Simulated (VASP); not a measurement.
# Mo20Se: core-level shifts, part 2 of 3

Aim: how the core levels of Mo20Se differ from atom to atom, with and without the screening of the hole.

VASP 6.6.1, plane waves and PAW; the level of theory is named at each step.

Still holding for the runs below: This run has no spin polarisation, although Mo can carry a moment.

So far: Set-up; Relaxation.

## (2) Relaxation (continued)

Level of this step: PBE, no spin polarisation; plane waves and PAW (Se, Mo_sv) (VASP).

Relaxation path (22 of 27):

```
step  energy less that of the first step (eV)  largest force (eV/Å)
   1                                   0.0000                1.3041
   2                                  -0.2470                1.2595
   3                                  -0.3178                1.1769
   5                                  -0.3488                1.1858
   6                                  -0.3641                1.1814
   7                                  -0.3789                1.1875
   8                                  -0.3826                1.1919
  10                                  -0.3879                1.1836
  11                                  -0.3901                1.1775
  12                                  -0.3961                1.1742
  13                                  -0.4095                1.1611
  15                                  -0.4114                1.1790
  16                                  -0.4144                1.1889
  17                                  -0.4229                1.2271
  18                                  -0.4327                1.3088
  20                                  -0.4524                1.4087
  21                                  -0.4531                1.5162
  22                                  -0.4549                1.4722
  23                                  -0.4571                1.4797
  25                                  -0.4584                1.4722
  26                                  -0.4593                1.4348
  27                                  -0.4597                1.4332
```

The atoms that moved most (Å):

```
atom      dx      dy      dz  length
 Se1  -0.006   0.000  -0.400   0.400
 Mo3   0.085  -0.091  -0.082   0.149
 Mo5   0.085   0.091  -0.082   0.149
 Mo2  -0.088  -0.082  -0.083   0.147
 Mo4  -0.088   0.082  -0.083   0.147
 Mo9   0.000   0.000  -0.032   0.032
 Mo6   0.000   0.000   0.028   0.028
 Mo8  -0.001   0.000   0.026   0.026
```

Final coordinates:

```cif
data_structure
_symmetry_space_group_name_H-M 'P 1'
_symmetry_Int_Tables_number 1
_cell_length_a 6.3200
_cell_length_b 6.3200
_cell_length_c 22.8700
_cell_angle_alpha 90.000
_cell_angle_beta 90.000
_cell_angle_gamma 90.000
_cell_volume 913.48
loop_
_atom_site_label
_atom_site_type_symbol
_atom_site_fract_x
_atom_site_fract_y
_atom_site_fract_z
_atom_site_occupancy
Se1 Se 0.25030 0.25000 0.65458 1
Mo2 Mo 0.98605 0.98695 0.60064 1
Mo3 Mo 0.51351 0.98559 0.60071 1
Mo4 Mo 0.98605 0.51305 0.60064 1
Mo5 Mo 0.51351 0.51441 0.60071 1
Mo6 Mo 0.24999 0.25000 0.53642 1
Mo7 Mo 0.75003 0.25000 0.53633 1
Mo8 Mo 0.24987 0.75000 0.53633 1
Mo9 Mo 0.75007 0.75000 0.53382 1
Mo10 Mo 0.00000 0.00000 0.46611 1
Mo11 Mo 0.50000 0.00000 0.46611 1
Mo12 Mo 0.00000 0.50000 0.46611 1
Mo13 Mo 0.50000 0.50000 0.46611 1
Mo14 Mo 0.25000 0.25000 0.39703 1
Mo15 Mo 0.75000 0.25000 0.39703 1
Mo16 Mo 0.25000 0.75000 0.39703 1
Mo17 Mo 0.75000 0.75000 0.39703 1
Mo18 Mo 0.00000 0.00000 0.32794 1
Mo19 Mo 0.50000 0.00000 0.32794 1
Mo20 Mo 0.00000 0.50000 0.32794 1
Mo21 Mo 0.50000 0.50000 0.32794 1
```

This step gave:

```
free energy (TOTEN)     : -208.6514 eV
energy at zero smearing : -208.5806 eV
Fermi energy            : 1.974 eV
```

The forces on the free atoms are under 0.05 eV/Å, while the fixed ones keep up to 1.4 eV/Å.

## (3) Initial state

The cell without a hole gives, with ICORELEVEL = 1, the Kohn-Sham core levels of the initial state.

File INCAR:

```
SYSTEM = Mo20Se
PREC = Normal
ENCUT = 330
EDIFF = 1E-05
NELM = 120
ISMEAR = 0
SIGMA = 0.1
LREAL = Auto
ALGO = Fast
GGA = PE
NBANDS = 177
LASPH = .TRUE.
LORBIT = 11
LWAVE = .FALSE.
LCHARG = .FALSE.
NCORE = 8
ICORELEVEL = 1
ISIF = 0
LVHAR = .TRUE.
```

File POSCAR:

```
Mo20Se
1.0
    6.3200000000      0.0000000000      0.0000000000
    0.0000000000      6.3200000000      0.0000000000
    0.0000000000      0.0000000000     22.8700000000
Se Mo
1 20
Direct
    0.2503049297      0.2500000000      0.6545833953
    0.9860543503      0.9869482495      0.6006397458
    0.5135059174      0.9855879236      0.6007136275
    0.9860543503      0.5130517505      0.6006397458
    0.5135059174      0.5144120764      0.6007136275
    0.2499882951      0.2500000000      0.5364169186
    0.7500281223      0.2500000000      0.5363275838
    0.2498689584      0.7500000000      0.5363271930
    0.7500734511      0.7500000000      0.5338182031
    0.0000000000      0.0000000000      0.4661128120
    0.5000000000      0.0000000000      0.4661128120
    0.0000000000      0.5000000000      0.4661128120
    0.5000000000      0.5000000000      0.4661128120
    0.2500000000      0.2500000000      0.3970266720
    0.7500000000      0.2500000000      0.3970266720
    0.2500000000      0.7500000000      0.3970266720
    0.7500000000      0.7500000000      0.3970266720
    0.0000000000      0.0000000000      0.3279405330
    0.5000000000      0.0000000000      0.3279405330
    0.0000000000      0.5000000000      0.3279405330
    0.5000000000      0.5000000000      0.3279405330
```

File KPOINTS:

```
Automatic mesh
0
Gamma
3 3 1
0 0 0
```

The projector-augmented-wave data sets are Se and Mo_sv (PBE family, release 64).

Launch:

```
$ mpirun -np 8 vasp_std
```

The log of the run:

```text
[banner, memory and clock lines left out]
running    8 mpi-ranks, on    1 nodes
 distrk:  each k-point on    8 cores,    1 groups
 distr:  one band on    8 cores,    1 groups

 POSCAR found type information on POSCAR SeMo
 POSCAR found :  2 types and      21 ions
 [... a notice as in an earlier step ...]

 LDA part: xc-table for (Slater+PW92), standard interpolation
 POSCAR, INCAR and KPOINTS ok, starting setup
 FFT: planning ... GRIDC
 FFT: planning ... GRID_SOFT
 FFT: planning ... GRID
 WAVECAR not read
 entering main loop
       N       E                     dE             d eps       ncg     rms          rms(c)
DAV:   1     0.214601594520E+04    0.21460E+04   -0.15673E+05  2024   0.105E+03
DAV:   2    -0.132947768394E+03   -0.22790E+04   -0.22040E+04  1663   0.366E+02
DAV:   3    -0.223746790764E+03   -0.90799E+02   -0.86678E+02  1840   0.586E+01
DAV:   4    -0.228125161306E+03   -0.43784E+01   -0.42575E+01  1888   0.912E+00
DAV:   5    -0.228304093480E+03   -0.17893E+00   -0.17711E+00  1904   0.158E+00    0.559E+01
RMM:   6    -0.237402943437E+03   -0.90988E+01   -0.15463E+02  1921   0.182E+01    0.321E+01
RMM:   7    -0.280343798934E+03   -0.42941E+02   -0.63845E+01  1804   0.143E+01    0.417E+01
RMM:   8    -0.248900281714E+03    0.31444E+02   -0.56937E+01  1957   0.106E+01    0.319E+01
RMM:   9    -0.210612886180E+03    0.38287E+02   -0.22880E+01  1835   0.787E+00    0.121E+01
RMM:  10    -0.208898379051E+03    0.17145E+01   -0.68125E+00  1943   0.379E+00    0.634E+00
RMM:  11    -0.208941049491E+03   -0.42670E-01   -0.19057E+00  2123   0.141E+00    0.570E+00
RMM:  12    -0.208953109953E+03   -0.12060E-01   -0.33179E-01  1894   0.975E-01    0.503E+00
RMM:  13    -0.208947654732E+03    0.54552E-02   -0.65165E-01  2048   0.156E+00    0.400E+00
RMM:  14    -0.208680459569E+03    0.26720E+00   -0.54711E-01  2052   0.124E+00    0.196E+00
RMM:  15    -0.208657895902E+03    0.22564E-01   -0.24262E-01  2111   0.575E-01    0.132E+00
RMM:  16    -0.208647023288E+03    0.10873E-01   -0.97718E-02  2106   0.385E-01    0.721E-01
RMM:  17    -0.208647480922E+03   -0.45763E-03   -0.27052E-02  2017   0.239E-01    0.489E-01
RMM:  18    -0.208649580042E+03   -0.20991E-02   -0.12610E-02  1956   0.169E-01    0.369E-01
RMM:  19    -0.208649076069E+03    0.50397E-03   -0.68033E-03  2021   0.120E-01    0.176E-01
RMM:  20    -0.208649797170E+03   -0.72110E-03   -0.50456E-03  2084   0.825E-02    0.718E-02
RMM:  21    -0.208650334626E+03   -0.53746E-03   -0.14044E-03  1959   0.451E-02    0.413E-02
RMM:  22    -0.208650677536E+03   -0.34291E-03   -0.78024E-04  1712   0.308E-02    0.558E-02
RMM:  23    -0.208650940514E+03   -0.26298E-03   -0.35828E-04  1640   0.210E-02    0.561E-02
RMM:  24    -0.208651097459E+03   -0.15695E-03   -0.12453E-04  1478   0.143E-02    0.242E-02
RMM:  25    -0.208651212674E+03   -0.11521E-03   -0.88988E-05  1517   0.106E-02    0.711E-03
RMM:  26    -0.208651279517E+03   -0.66843E-04   -0.31116E-05  1224   0.571E-03    0.911E-03
RMM:  27    -0.208651320333E+03   -0.40816E-04   -0.10764E-05   914   0.341E-03    0.624E-03
RMM:  28    -0.208651347234E+03   -0.26901E-04   -0.89608E-06  1052   0.327E-03    0.223E-03
RMM:  29    -0.208651364585E+03   -0.17351E-04   -0.38305E-06   699   0.192E-03    0.139E-03
RMM:  30    -0.208651379134E+03   -0.14549E-04   -0.39414E-06   813   0.228E-03    0.152E-03
RMM:  31    -0.208651388593E+03   -0.94590E-05   -0.16994E-06   686   0.195E-03
   1 F= -.20865139E+03 E0= -.20858063E+03  d E =-.141520E+00
```

It took 37 s on 8 MPI ranks of Intel Xeon Platinum 8559C (Emerald Rapids), shared host; peak memory 1.2 GiB.

OUTCAR, selected parts (step 3):

```text
 Found      4 irreducible k-points:

   NELECT =     286.0000    total number of electrons

 the core state eigenenergies are
   1-  1s -12496.6844  2s  -1600.1696  2p  -1406.5207  3s   -206.8583  3p   -146.3290
       3d    -46.5110
   2-  1s -19814.0163  2s  -2794.0830  2p  -2497.0943  3s   -471.2845  3p   -373.9915
       3d   -215.8079
   3-  1s -19814.0191  2s  -2794.0859  2p  -2497.0972  3s   -471.2871  3p   -373.9941
       3d   -215.8106
   4-  1s -19814.0163  2s  -2794.0830  2p  -2497.0943  3s   -471.2845  3p   -373.9915
       3d   -215.8079
   5-  1s -19814.0191  2s  -2794.0859  2p  -2497.0972  3s   -471.2871  3p   -373.9941
       3d   -215.8106
   6-  1s -19814.1065  2s  -2794.2597  2p  -2497.2633  3s   -471.4612  3p   -374.1683
       3d   -215.9897
   7-  1s -19814.0079  2s  -2794.1877  2p  -2497.1890  3s   -471.3951  3p   -374.1023
       3d   -215.9247
   8-  1s -19814.0078  2s  -2794.1877  2p  -2497.1890  3s   -471.3951  3p   -374.1023
       3d   -215.9247
   9-  1s -19813.7762  2s  -2793.9622  2p  -2496.9620  3s   -471.2051  3p   -373.9125
       3d   -215.7323
  10-  1s -19814.2031  2s  -2794.3779  2p  -2497.3798  3s   -471.5768  3p   -374.2839
       3d   -216.1068
  11-  1s -19814.2041  2s  -2794.3788  2p  -2497.3808  3s   -471.5775  3p   -374.2847
       3d   -216.1076
  12-  1s -19814.2031  2s  -2794.3779  2p  -2497.3798  3s   -471.5768  3p   -374.2839
       3d   -216.1068
  13-  1s -19814.2041  2s  -2794.3788  2p  -2497.3808  3s   -471.5775  3p   -374.2847
       3d   -216.1076
  14-  1s -19814.0651  2s  -2794.2371  2p  -2497.2396  3s   -471.4280  3p   -374.1351
       3d   -215.9585
  15-  1s -19814.0392  2s  -2794.2045  2p  -2497.2075  3s   -471.3968  3p   -374.1039
       3d   -215.9268
  16-  1s -19814.0392  2s  -2794.2045  2p  -2497.2076  3s   -471.3968  3p   -374.1040
       3d   -215.9268
  17-  1s -19814.0279  2s  -2794.2008  2p  -2497.2031  3s   -471.3951  3p   -374.1022
       3d   -215.9253
  18-  1s -19814.1386  2s  -2794.1573  2p  -2497.1740  3s   -471.3267  3p   -374.0336
       3d   -215.8499
  19-  1s -19814.1400  2s  -2794.1588  2p  -2497.1754  3s   -471.3281  3p   -374.0350
       3d   -215.8513
  20-  1s -19814.1386  2s  -2794.1573  2p  -2497.1740  3s   -471.3267  3p   -374.0336
       3d   -215.8499
  21-  1s -19814.1400  2s  -2794.1588  2p  -2497.1754  3s   -471.3281  3p   -374.0350
       3d   -215.8513

 E-fermi :   1.9735

 k-point     1 :       0.0000    0.0000    0.0000
  band No.  band energies     occupation
    ...
    141       1.8194      1.97066
    142       1.8194      1.97064
    143       1.8619      1.88549
    144       1.9765      0.96579
    145       1.9767      0.96388
    146       2.0970      0.08063
    147       2.5241      0.00000
    148       2.5378      0.00000
    149       2.5379      0.00000
    150       2.8290      0.00000
    ...

 k-point     2 :       0.3333    0.0000    0.0000
  band No.  band energies     occupation
    ...
    138       1.3241      2.00000
    139       1.4906      2.00000
    140       1.7343      1.99928
    141       1.8712      1.85209
    142       2.0122      0.58434
    143       2.0926      0.09205
    144       2.1053      0.06240
    145       2.1433      0.01632
    146       2.3060      0.00000
    147       2.3368      0.00000
    ...

 POSITION                                       TOTAL-FORCE (eV/Angst)
 -----------------------------------------------------------------------------------
      1.58193      1.58000     14.97032         0.001535      0.000000      0.024855
      6.23186      6.23751     13.73663         0.004835      0.015617     -0.006290
      3.24536      6.22892     13.73832        -0.005973     -0.004971     -0.002557
      6.23186      3.24249     13.73663         0.004835     -0.015617     -0.006290
      3.24536      3.25108     13.73832        -0.005973      0.004971     -0.002557
      1.57993      1.58000     12.26785         0.001375      0.000000      0.022548
      4.74018      1.58000     12.26581         0.001002      0.000000      0.003642
      1.57917      4.74000     12.26580        -0.000402      0.000000      0.003418
      4.74046      4.74000     12.20842         0.001582      0.000000     -0.011850
      0.00000      0.00000     10.66000         0.000783      0.005927     -0.133140
      3.16000      0.00000     10.66000        -0.003834     -0.001358     -0.121332
      0.00000      3.16000     10.66000         0.000783     -0.005927     -0.133140
      3.16000      3.16000     10.66000        -0.003834      0.001358     -0.121332
      1.58000      1.58000      9.08000         0.004035      0.000000     -0.716108
      4.74000      1.58000      9.08000         0.003343      0.000000     -1.025228
      1.58000      4.74000      9.08000         0.001482      0.000000     -1.025119
      4.74000      4.74000      9.08000         0.004047      0.000000     -1.433242
      0.00000      0.00000      7.50000        -0.089763     -0.087925      1.173485
      3.16000      0.00000      7.50000         0.084953     -0.086637      1.168376
      0.00000      3.16000      7.50000        -0.089763      0.087925      1.173485
      3.16000      3.16000      7.50000         0.084953      0.086637      1.168376
 -----------------------------------------------------------------------------------
    total drift:                               -0.004910      0.000000      0.015334

  FREE ENERGIE OF THE ION-ELECTRON SYSTEM (eV)
  ---------------------------------------------------
  free  energy   TOTEN  =      -208.6513885933 eV

  energy  without entropy=     -208.5098689397  energy(sigma->0) =     -208.58062877

 total charge
# of ion       s       p       d       tot
------------------------------------------
    1        1.452   2.341   0.067   3.860
    2        2.344   6.116   3.933  12.393
    3        2.344   6.116   3.932  12.393
    4        2.344   6.116   3.933  12.393
    5        2.344   6.116   3.932  12.393
    6        2.351   6.190   3.913  12.454
    7        2.387   6.206   3.896  12.490
    8        2.387   6.206   3.896  12.490
    9        2.417   6.215   3.997  12.629
   10        2.374   6.202   3.873  12.449
   11        2.374   6.202   3.872  12.448
   12        2.374   6.202   3.873  12.449
   13        2.374   6.202   3.872  12.448
   14        2.379   6.197   3.868  12.444
   15        2.378   6.193   3.881  12.452
   16        2.378   6.193   3.881  12.452
   17        2.380   6.198   3.872  12.450
   18        2.339   6.068   3.884  12.291
   19        2.339   6.069   3.884  12.291
   20        2.339   6.068   3.884  12.291
   21        2.339   6.069   3.884  12.291
--------------------------------------------------
tot         48.737 125.483  78.028 252.248

[... 8 parts as in an earlier step ...]

[... 3 further parts left out ...]
```

These are scalar-relativistic Kohn-Sham levels of the ground state, with no core hole, so they are not binding energies.

The two shallowest core shells; atoms whose shallowest level rounds to another's at 0.01 eV are left out. Core levels, by row:

```
atom  shell  level below the Fermi level (eV)
 Se1     3p                             148.3
 Se1     3d                             48.48
 Mo2     3p                               376
 Mo2     3d                             217.8
 Mo6     3p                             376.1
 Mo6     3d                               218
 Mo7     3p                             376.1
 Mo7     3d                             217.9
 Mo9     3p                             375.9
 Mo9     3d                             217.7
Mo10     3p                             376.3
Mo10     3d                             218.1
Mo14     3p                             376.1
Mo14     3d                             217.9
Mo18     3p                               376
Mo18     3d                             217.8
```

(Part 2 of 3 ends here.)

[Lines on the potential files, build, host, timing and source positions are cut from VASP's logs without a mark.]

[Logs are printed without paths, hosts, clocks, repeated set-up lines and the standing remarks that a program may print on its own settings, such as how far it seeks lower states.]

[Hosts, paths, dates, database ids (printed as entryN), source tags and the programs' standing remarks are cut or masked in the printed files.]
